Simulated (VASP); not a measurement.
Level of theory: LDA (Ceperley-Alder, Perdew-Zunger) with spin-orbit coupling, VASP's LDA PAW potentials (set 64) (plane waves; VASP 6.6.1).

The input files of a VASP run:

### KPOINTS_OPT
```
k-points along high-symmetry lines
8
Line-mode
Reciprocal
  0.000000   0.000000   0.000000 ! GAMMA
  0.500000   0.000000   0.500000 ! X

  0.500000   0.000000   0.500000 ! X
  0.625000   0.250000   0.625000 ! U

  0.375000   0.375000   0.750000 ! K
  0.000000   0.000000   0.000000 ! GAMMA

  0.000000   0.000000   0.000000 ! GAMMA
  0.500000   0.500000   0.500000 ! L

  0.500000   0.500000   0.500000 ! L
  0.500000   0.250000   0.750000 ! W

  0.500000   0.250000   0.750000 ! W
  0.500000   0.000000   0.500000 ! X
```

### KPOINTS
```
Automatic mesh
0
G
 9 9 9
```

INCAR:
```
SYSTEM = SnSb
PREC = Accurate
ENCUT = 400
EDIFF = 1E-6
NELM = 100
ALGO = Normal
LREAL = .FALSE.
LASPH = .TRUE.
ISMEAR = 0
SIGMA = 0.05
LMAXMIX = 4
LWAVE = .FALSE.
LCHARG = .FALSE.
LSORBIT = .TRUE.
MAGMOM = 0 0 0 0 0 0
GGA_COMPAT = .FALSE.
```

### POSCAR
```
SnSb
1
   -0.0000000000     3.0243728143     3.0243728143
    3.0243728143     0.0000000000     3.0243728143
    3.0243728143     3.0243728143     0.0000000000
Sn Sb
1 1
Direct
  0.5000000000   0.5000000000   0.5000000000
  0.0000000000   1.0000000000   0.0000000000
```

POTCAR, in this order: Sn_d Sb (LDA.64 set). Program: vasp_ncl.

The run wrote:

### OUTCAR
```
 ion  position               nearest neighbor table
   1  0.500  0.500  0.500-   2 3.02   2 3.02   2 3.02   2 3.02   2 3.02   2 3.02
   2  0.000  0.000  0.000-   1 3.02   1 3.02   1 3.02   1 3.02   1 3.02   1 3.02
  LATTYP: Found a face centered cubic cell.
 ALAT       =     6.0487456286
 Subroutine PRICEL returns:
 Original cell was already a primitive cell.
 Subroutine GETGRP returns: Found 48 space group operations
The static configuration has the point symmetry O_h .
The dynamic configuration has the point symmetry O_h .
The overall configuration has the point symmetry O_h .
 Subroutine INISYM returns: Found 48 space group operations
 Subroutine IBZKPT returns following result:
 Found     35 irreducible k-points:

 Following reciprocal coordinates:
            Coordinates               Weight
  0.000000  0.000000  0.000000      1.000000
  0.111111  0.000000  0.000000      8.000000
  0.222222  0.000000  0.000000      8.000000
  0.333333  0.000000  0.000000      8.000000
  0.444444  0.000000  0.000000      8.000000
  0.111111  0.111111  0.000000      6.000000
  0.222222  0.111111  0.000000     24.000000
  0.333333  0.111111  0.000000     24.000000
  0.444444  0.111111  0.000000     24.000000
 -0.444444  0.111111  0.000000     24.000000
 -0.333333  0.111111  0.000000     24.000000
 -0.222222  0.111111  0.000000     24.000000
 -0.111111  0.111111  0.000000     12.000000
  0.222222  0.222222  0.000000      6.000000
  0.333333  0.222222  0.000000     24.000000
  0.444444  0.222222  0.000000     24.000000
 -0.444444  0.222222  0.000000     24.000000
 -0.333333  0.222222  0.000000     24.000000
 -0.222222  0.222222  0.000000     12.000000
  0.333333  0.333333  0.000000      6.000000
  0.444444  0.333333  0.000000     24.000000
 -0.444444  0.333333  0.000000     24.000000
 -0.333333  0.333333  0.000000     12.000000
...
```

OSZICAR:
```
       N       E                     dE             d eps       ncg     rms          rms(c)
DAV:   1     0.140965639174E+03    0.14097E+03   -0.76700E+03  1822   0.150E+03
DAV:   2     0.653112917550E+01   -0.13443E+03   -0.13160E+03  1916   0.384E+02
DAV:   3    -0.891859275055E+01   -0.15450E+02   -0.15131E+02  2230   0.134E+02
DAV:   4    -0.948019435288E+01   -0.56160E+00   -0.55735E+00  2102   0.284E+01
DAV:   5    -0.949771545819E+01   -0.17521E-01   -0.17515E-01  2644   0.501E+00    0.334E+00
DAV:   6    -0.947074818081E+01    0.26967E-01   -0.45177E-02  2382   0.284E+00    0.193E+00
DAV:   7    -0.946535440666E+01    0.53938E-02   -0.93755E-03  2354   0.102E+00    0.116E+00
DAV:   8    -0.946410111404E+01    0.12533E-02   -0.53238E-04  2686   0.251E-01    0.230E-01
DAV:   9    -0.946392903870E+01    0.17208E-03   -0.36071E-04  2316   0.245E-01    0.398E-02
DAV:  10    -0.946393313968E+01   -0.41010E-05   -0.28283E-05  2060   0.422E-02    0.132E-02
DAV:  11    -0.946393401951E+01   -0.87983E-06   -0.13696E-06  1868   0.143E-02
   1 F= -.94639340E+01 E0= -.94619947E+01  d E =-.387863E-02  mag=     0.0000    -0.0000    -0.0000
       N       E                     dE             ncg
       N       E                     dE             ncg
```

**OUTCAR**
```
------------------------ aborting loop because EDIFF is reached ----------------------------------------
  FORCE on cell =-STRESS in cart. coord.  units (eV):
  Direction    XX          YY          ZZ          XY          YZ          ZX
  --------------------------------------------------------------------------------------
  Total       -0.0387612     -0.0387612     -0.0387612      0.0000000     -0.0000000      0.0000000
  in kB       -1.1224619     -1.1224619     -1.1224619      0.0000000     -0.0000000      0.0000000
  external PRESSURE =      -1.1224619 kB  Pullay stress =       0.0000000 kB
  volume of cell :       55.33
      direct lattice vectors                 reciprocal lattice vectors
     0.000000000  3.024372814  3.024372814    -0.165323533  0.165323533  0.165323533
     3.024372814  0.000000000  3.024372814     0.165323533 -0.165323533  0.165323533
     3.024372814  3.024372814  0.000000000     0.165323533  0.165323533 -0.165323533
  FREE ENERGIE OF THE ION-ELECTRON SYSTEM (eV)
  ---------------------------------------------------
  free  energy   TOTEN  =        -9.4639340195 eV

  energy  without entropy=       -9.4600553882  energy(sigma->0) =       -9.46199470

 Ion:    1  E_soc:     -0.1118855

 Ion:    2  E_soc:     -0.1489260
```
(Selected blocks of OUTCAR.)

The structure comes from a computed database's SnSb entry (Fm-3m); how it stands against other phases isn't given here. It was relaxed first.
